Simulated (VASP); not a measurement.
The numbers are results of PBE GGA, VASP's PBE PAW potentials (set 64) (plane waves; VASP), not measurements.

Input for VASP

**KPOINTS**
```
Automatic mesh
0
Gamma
16 16 16
0 0 0
```

File POSCAR:
```
Ir
1
    0.0000000000     1.9361131713     1.9457937372
    1.9361131713     0.0000000000     1.9457937372
    1.9361131713     1.9361131713     0.0000000000
Ir
1
Direct
  0.0000000000   0.0000000000   0.0000000000
```

INCAR:
```
ALGO=Normal
EDIFF=1E-7
ENCUT=480
GGA=PE
ISIF=2
ISMEAR=1
LASPH=.TRUE.
LCHARG=.FALSE.
LMAXMIX=6
LREAL=.FALSE.
LWAVE=.FALSE.
NELM=100
PREC=Accurate
SIGMA=0.1
SYSTEM=Ir
```

POTCAR, in this order: Ir (PBE.64 set). Program: vasp_std.

Unless said otherwise, spin-orbit coupling is left out, though it shifts the bands of the heavy elements here.

Task: Estimate the energy per atom (σ→0), pressure, band gap (on the k-mesh).

Result: 
```yaml
energy per atom (σ→0): -8.840 eV/atom
band gap (on the k-mesh): none (metal, semimetal or under 0.01 eV)
pressure: -1.47 GPa
```

OSZICAR:
```
...
DAV:   6    -0.892810556974E+01    0.47676E+00   -0.10479E+00  6624   0.142E+01    0.571E+00
DAV:   7    -0.884633525805E+01    0.81770E-01   -0.30086E-01  7400   0.710E+00    0.158E+00
DAV:   8    -0.884081534348E+01    0.55199E-02   -0.21534E-03  6240   0.725E-01    0.459E-01
DAV:   9    -0.884019765683E+01    0.61769E-03   -0.60551E-04  7384   0.404E-01    0.129E-02
DAV:  10    -0.884020446154E+01   -0.68047E-05   -0.39033E-06  7616   0.198E-02    0.364E-03
DAV:  11    -0.884020460326E+01   -0.14172E-06   -0.11143E-07  6776   0.404E-03    0.560E-04
DAV:  12    -0.884020451524E+01    0.88028E-07   -0.64318E-09  3448   0.102E-03
   1 F= -.88402045E+01 E0= -.88401053E+01  d E =-.297535E-03
```

The compound is Ir in the fcc structure. This cell was strained or had an atom moved on purpose.
